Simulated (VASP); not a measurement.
# YP (Pm-3m) in VASP: a series of runs, part 3 of 3

VASP 6.6.1. Earlier steps stand in the parts before.

**6. Single point, PBE (22.21 Å³/atom)**

This run uses another cell than the first one, of 22.21 Å³/atom.

Contents of INCAR:

```
SYSTEM = YP
  PREC = Accurate
  ENCUT = 500
  EDIFF = 1E-6
  ISMEAR = -1
  SIGMA = 0.02
  LREAL = .FALSE.
  LASPH = .TRUE.
  NELM = 120
  ALGO = Normal
  ISIF = 2
  LWAVE = .FALSE.
  LCHARG = .FALSE.
  GGA = PE
  NBANDS = 15
  GGA_COMPAT = .FALSE.
```

Contents of KPOINTS:

```
Automatic mesh
0
G
  6 6 6
  0 0 0
```

Contents of POSCAR:

```
YP
1.0
    3.5415146609      0.0000000000      0.0000000000
    0.0000000000      3.5415146609      0.0000000000
    0.0000000000      0.0000000000      3.5415146609
Y P
1 1
Direct
    0.0000000000      0.0000000000      0.0000000000
    0.5000000000      0.5000000000      0.5000000000
```

Potentials or basis: VASP PAW PBE potentials, release 64 (Y_sv, P).

Run with:

```
$ cat potpaw_PBE.64/Y_sv/POTCAR potpaw_PBE.64/P/POTCAR > POTCAR
$ mpirun -np 1 vasp_std > vasp.out
```

OUTCAR:

```text
SYSTEM = YP
   PREC = Accurate
   ENCUT = 500
   EDIFF = 1E-6
   ISMEAR = -1
   LREAL = .FALSE.
   LASPH = .TRUE.
   NELM = 120
   ISIF = 2
   GGA = PE

 ion  position               nearest neighbor table
   1  0.000  0.000  0.000-   2 3.07   2 3.07   2 3.07   2 3.07   2 3.07   2 3.07   2 3.07   2 3.07

   2  0.500  0.500  0.500-   1 3.07   1 3.07   1 3.07   1 3.07   1 3.07   1 3.07   1 3.07   1 3.07

  LATTYP: Found a simple cubic cell.
 ALAT       =     3.5415146609

  Lattice vectors:

 A1 = (   3.5415146609,   0.0000000000,   0.0000000000)
 A2 = (   0.0000000000,   3.5415146609,   0.0000000000)
 A3 = (   0.0000000000,   0.0000000000,   3.5415146609)

Analysis of symmetry for initial positions (statically):
=====================================================================
 Subroutine PRICEL returns:
 Original cell was already a primitive cell.

 Routine SETGRP: Setting up the symmetry group for a
 simple cubic supercell.

 Subroutine GETGRP returns: Found 48 space group operations
 (whereof 48 operations were pure point group operations)
 out of a pool of 48 trial point group operations.

The static configuration has the point symmetry O_h .

Analysis of symmetry for dynamics (positions and initial velocities):
=====================================================================
 Subroutine PRICEL returns:
 Original cell was already a primitive cell.

 Routine SETGRP: Setting up the symmetry group for a
 simple cubic supercell.

 Subroutine GETGRP returns: Found 48 space group operations
 (whereof 48 operations were pure point group operations)
 out of a pool of 48 trial point group operations.

The dynamic configuration has the point symmetry O_h .

 Subroutine INISYM returns: Found 48 space group operations
 (whereof 48 operations are pure point group operations),
 and found     1 'primitive' translations

----------------------------------------------------------------------------------------

                                     Primitive cell

  volume of cell :      44.4188

  direct lattice vectors                    reciprocal lattice vectors
     3.541514661  0.000000000  0.000000000     0.282365060  0.000000000  0.000000000
     0.000000000  3.541514661  0.000000000     0.000000000  0.282365060  0.000000000
     0.000000000  0.000000000  3.541514661     0.000000000  0.000000000  0.282365060

  length of vectors
     3.541514661  3.541514661  3.541514661     0.282365060  0.282365060  0.282365060

  position of ions in fractional coordinates (direct lattice)
     0.000000000  0.000000000  0.000000000
     0.500000000  0.500000000  0.500000000

  ion indices of the primitive-cell ions
   primitive index   ion index
                 1           1
                 2           2

----------------------------------------------------------------------------------------

 KPOINTS: Automatic mesh

Automatic generation of k-mesh.
 Grid dimensions read from file:
 generate k-points for:    6    6    6

 Generating k-lattice:

  Cartesian coordinates                     Fractional coordinates (reciprocal lattice)
[... 21 lines left out ...]
  0.166667  0.166667  0.000000     12.000000
  0.333333  0.166667  0.000000     24.000000
[... 12 lines left out ...]
  0.500000  0.500000  0.333333      6.000000
  0.500000  0.500000  0.500000      1.000000
   k-points           NKPTS =     20   k-points in BZ     NKDIM =     20   number of bands    NBANDS=     15
   number of dos      NEDOS =    301   number of ions     NIONS =      2
   total plane-waves  NPLWV =  21952
   dimension x,y,z NGX =    28 NGY =   28 NGZ =   28
   dimension x,y,z NGXF=    56 NGYF=   56 NGZF=   56
   ions per type =               1   1
   NGX,Y,Z   is equivalent  to a cutoff of  13.14, 13.14, 13.14 a.u.
   NGXF,Y,Z  is equivalent  to a cutoff of  26.29, 26.29, 26.29 a.u.
 SYSTEM =  YP
   PREC   = accura    normal or accurate (medium, high low for compatibility)
   ISTART =      0    job   : 0-new  1-cont  2-samecut
   ICHARG =      2    charge: 1-file 2-atom 10-const
   ISPIN  =      1    spin polarized calculation?
   LNONCOLLINEAR =      F non collinear calculations
   LSORBIT =      F    spin-orbit coupling
   LASPH  =      T    aspherical Exc in radial PAW
   ENCUT  =  500.0 eV  36.75 Ry    6.06 a.u.   6.46  6.46  6.46*2*pi/ulx,y,z
   NELM   =    120;   NELMIN=  2; NELMDL= -5     # of ELM steps
   EDIFF  = 0.1E-05   stopping-criterion for ELM
   LREAL  =      F    real-space projection
   EDIFFG = 0.1E-04   stopping-criterion for IOM
   NSW    =      0    number of steps for IOM
   IBRION =     -1    ionic relax: 0-MD 1-quasi-New 2-CG
   NFREE  =      0    steps in history (QN), initial steepest desc. (CG)
   ISIF   =      2    stress and relaxation
   ISYM   =      2    0-nonsym 1-usesym 2-fastsym
   POTIM  = 0.5000    time-step for ionic-motion
   TEBEG  =    0.0;   TEEND  =   0.0 temperature during run
   PSTRESS=    0.0 pullay stress
   NELECT =      16.0000    total number of electrons
   NUPDOWN=      -1.0000    fix difference up-down
   EMIN   =  10.00;   EMAX   =-10.00  energy-range for DOS
   EFERMI =   0.00;   METHOD = LEGACY
   ISMEAR =    -1;   SIGMA  =   0.02  broadening in eV -4-tet -1-fermi 0-gaus
   EFERMI_NEDOS =   21; number of points for ismear=-14 and -15
   IALGO  =     38    algorithm
   IMIX   =      4    mixing-type and parameters
     AMIX     =   0.40;   BMIX     =  1.00
     AMIX_MAG =   1.60;   BMIX_MAG =  1.00
  volume/ion in A,a.u.               =      22.21       149.88
  Fermi-wavevector in a.u.,A,eV,Ry     =   1.164821  2.201192 18.460486  1.356807
  Thomas-Fermi vector in A             =   2.301354
   LORBIT       =      0    0 simple, 1 ext, 2 COOP (PROOUT), +10 PAW based schemes
   GGA     = PE    functional components
   LHFCALC =     F    Hartree Fock is set to
   AEXX    =    0.0000 exact exchange contribution
   IVDW    =     0    specifies the selected vdW correction
   LEPSILON=     F    determine dielectric tensor
   LRPA    =     F    only Hartree local field effects (RPA)
 non-spin polarized calculation
  energy-cutoff  :      500.00
  volume of cell :       44.42
 maximum number of plane-waves:      1146
 NGX is ok and might be reduce to    28
   NGX = 13   NGY = 13   NGZ = 13

 number of electron      16.0000000 magnetization

 Free energy of the ion-electron system (eV)
  ---------------------------------------------------
  ext. energy  EPLUGINS =         0.00000000
  ---------------------------------------------------
  free energy    TOTEN  =       -13.95593770 eV

  energy without entropy =      -13.95496465  energy(sigma->0) =      -13.95545117

 E-fermi :   5.3758     XC(G=0): -10.3065

 val. band max:        5.2970709455   @ k =   0.3333   0.0000   0.0000
 cond. band min:       5.4192241893   @ k =   0.5000   0.5000   0.1667
 fundamental gap:      0.1221532438
 Fermi energy:         5.3757574171

 k-point     1 :       0.0000    0.0000    0.0000
  band No.  band energies     occupation
      1     -37.7173      2.00000
      2     -17.5380      2.00000
      3     -17.5380      2.00000
      4     -17.5380      2.00000
      5      -5.6360      2.00000
      6       4.5975      2.00000
      7       4.5975      2.00000
      8       5.4381      0.08486
      9       5.4381      0.08486
     10       5.4381      0.08486
     11       8.8380      0.00000
     12       9.0841      0.00000
     13       9.0841      0.00000
     14       9.0841      0.00000
[... 329 lines left out ...]
      2     -17.7891      2.00000
      3     -17.7891      2.00000
      4     -17.7891      2.00000
      5      -2.7671      2.00000
      6       1.3064      2.00000
      7       1.3064      2.00000
      8       1.3064      2.00000
      9       9.2262      0.00000
     10       9.2262      0.00000
     11       9.2262      0.00000
     12      10.9091      0.00000
     13      10.9091      0.00000
     14      12.0416      0.00000
     15      12.0416      0.00000

------------------------ aborting loop because EDIFF is reached ----------------------------------------

  FORCE on cell =-STRESS in cart. coord.  units (eV):
  Direction    XX          YY          ZZ          XY          YZ          ZX
  --------------------------------------------------------------------------------------
  -------------------------------------------------------------------------------------
  Total       -1.2812853     -1.2812853     -1.2812853     -0.0000000     -0.0000000      0.0000000
  in kB      -46.2156733    -46.2156733    -46.2156733     -0.0000000     -0.0000000      0.0000000
  external PRESSURE =     -46.2156733 kB  Pullay stress =       0.0000000 kB

 VOLUME and BASIS-vectors are now :
 -----------------------------------------------------------------------------
  energy-cutoff  :      500.00
  volume of cell :       44.42
      direct lattice vectors                 reciprocal lattice vectors
     3.541514661  0.000000000  0.000000000     0.282365060  0.000000000  0.000000000
     0.000000000  3.541514661  0.000000000     0.000000000  0.282365060  0.000000000
     0.000000000  0.000000000  3.541514661     0.000000000  0.000000000  0.282365060

 POSITION                                       TOTAL-FORCE (eV/Angst)
 -----------------------------------------------------------------------------------
      0.00000      0.00000      0.00000         0.000000      0.000000      0.000000
      1.77076      1.77076      1.77076         0.000000      0.000000      0.000000
 -----------------------------------------------------------------------------------
    total drift:                               -0.000000      0.000000      0.000000

  FREE ENERGIE OF THE ION-ELECTRON SYSTEM (eV)
  ---------------------------------------------------
  free  energy   TOTEN  =       -13.9559376955 eV

  energy  without entropy=      -13.9549646510  energy(sigma->0) =      -13.95545117
```

stdout:

```text
POSCAR found type information on POSCAR Y P
 POSCAR found :  2 types and       2 ions
 scaLAPACK will be used
 LDA part: xc-table for (Slater+PW92), standard interpolation
 POSCAR, INCAR and KPOINTS ok, starting setup
 FFT: planning ... GRIDC
 FFT: planning ... GRID_SOFT
 FFT: planning ... GRID
 WAVECAR not read
 entering main loop
```

It took 8.4 s on 1 thread of Intel Xeon 6975P-C (Granite Rapids), shared host; peak memory 0.16 GiB.

Results:

| Item | Value |
| --- | --- |
| Free energy | -13.9559 eV |
| Pressure | -4.6 GPa |
| Band gap on the k mesh | zero (bands 8 and 9 overlap by 0.31 eV) |

Caveat: the cell stands under tension; the structure was generated, so it needn't be the stable form of YP; semilocal functionals underestimate gaps, and a narrow one can read as zero.

**7. The runs side by side**

| cell | gap on the mesh (eV) | pressure (GPa) |
| --- | --- | --- |
| a = 3.402 Å, 2 atoms | none | 6.1 |
| a = 3.473 Å, 2 atoms | none | -0.1 |
| a = 3.438 Å, 2 atoms | none | 2.8 |
| a = 3.508 Å, 2 atoms | none | -2.5 |
| a = 3.542 Å, 2 atoms | none | -4.6 |

Alike in all rows: task single point; level PBE; potentials or basis VASP PAW PBE potentials, release 64 (Y_sv, P); no spin polarisation; k mesh 6 × 6 × 6; cutoff (eV) 500; smearing fermi-dirac 0.02 eV.

Caveats: the structure was generated, so it needn't be the stable form of YP; semilocal functionals underestimate gaps, and a narrow one can read as zero; the cell stands under pressure (at least some runs); the cell stands under tension (at least some runs).

Total energies depend on the potentials used, so only differences within one code and one set of settings carry meaning.

The gap in the log of VASP goes by the Fermi energy; the results here count the filled bands.